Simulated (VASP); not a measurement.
Ge (diamond): the mBJ gap over mesh and path against the volume, with the cell scaled uniformly; PBEsol's own equilibrium is at 22.712 Å³/atom. VASP (PAW), 400 eV cut-off, 13×13×13 Γ-centred mesh, Gaussian smearing of 0.050 eV, potentials Ge_d. mBJ is a potential without an energy functional, so only the levels count. Fit the value as a straight line in ln V.

```json
[
 {"V (Å³/atom)": "20.668", "mBJ gap over mesh and path (eV)": "0.845"},
 {"V (Å³/atom)": "21.349", "mBJ gap over mesh and path (eV)": "0.885"},
 {"V (Å³/atom)": "22.031", "mBJ gap over mesh and path (eV)": "0.792"},
 {"V (Å³/atom)": "22.712", "mBJ gap over mesh and path (eV)": "0.703"},
 {"V (Å³/atom)": "23.393", "mBJ gap over mesh and path (eV)": "0.451"},
 {"V (Å³/atom)": "24.075", "mBJ gap over mesh and path (eV)": "0.192"}
]
```

Problem. Fit the rows as the text says and predict the value at 19.987.

Solution. The slope against ln V is -4.32 eV. It mixes different conduction-band minima, so it isn't the deformation potential of any one gap. The line misses the rows by up to 0.136 and gives 1.125 at 19.987. The run gave 0.778, -0.347 from the line, so the line fails. In Ge the lowest conduction-band minimum moves from Γ in the expanded cell to L and, under strong compression, to near X, where the gap shrinks on further compression. The rows already show this bend.

Left out are failed runs and those whose mesh is unfit for this quantity.

The compound is Ge in the diamond structure.
